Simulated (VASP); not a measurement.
Data:

```xyz
1
Lattice="-2.8738 2.8738 2.8738 2.8738 -2.8738 2.8738 2.8738 2.8738 -2.8738" Properties=species:S:1:pos:R:3 pbc="T T T"
Rb     0.0000     0.0000     0.0000
```

Computed with r2SCAN meta-GGA, VASP's PBE PAW potentials (set 64) (plane waves; VASP). Run with 480 eV cut-off, 8×8×8 Γ-centred mesh, first-order Methfessel-Paxton smearing of 0.10 eV, potentials Rb_sv.

Each row applies one change to this cell, which was relaxed at other settings and keeps the small stress of the first row; at a fixed cut-off the stress holds a Pulay part, so it need not integrate to ΔE exactly. Stress is in GPa, positive when the cell is compressed.

| change | ΔE (meV/atom) | σxx | σyy | σzz | largest shear component, with its sign (GPa) | largest force (eV/Å) |
|---|---|---|---|---|---|---|
| none | 0.0 | 0.01 | 0.01 | 0.01 | 0.00 | 0.000 |
| isotropic strain of +1.0 % | 0.5 | -0.07 | -0.07 | -0.07 | 0.00 | 0.000 |
| isotropic strain of +3.0 % | (withheld) | (withheld) | (withheld) | (withheld) | (withheld) | (withheld) |

Problem. Fill in the missing entries.

Solution. 
- isotropic strain of +3.0 %, ΔE (meV/atom): 5.3
- isotropic strain of +3.0 %, σxx: -0.19
- isotropic strain of +3.0 %, σyy: -0.19
- isotropic strain of +3.0 %, σzz: -0.19
- isotropic strain of +3.0 %, largest shear component, with its sign (GPa): 0.00
- isotropic strain of +3.0 %, largest force (eV/Å): 0.000

Failed runs are left out, and so are the shear and biaxial rows, whose stress differences the mesh's noise covers in this soft metal.

The compound is Rb in the bcc structure.
